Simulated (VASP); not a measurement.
VASP, PAW. Cohesive energy of Li$_{2}$S (antifluorite) (static; atoms at Hund's-rule spin).

| level | cohesive energy (eV/atom) |
|---|---|
| LDA | 3.94 |

Task: Estimate the cohesive energy from PBEsol, PBE.

Result: 
The PBEsol comes out as 3.60 eV/atom and the PBE is 3.44 eV/atom.

Only levels that ran to the end are used. Left out are those held back, those with too coarse a band path, GW runs whose mesh misses a band edge, hybrids' fits of cells that aren't cubic and levels without matching references; a question may draw on a part of the rest.
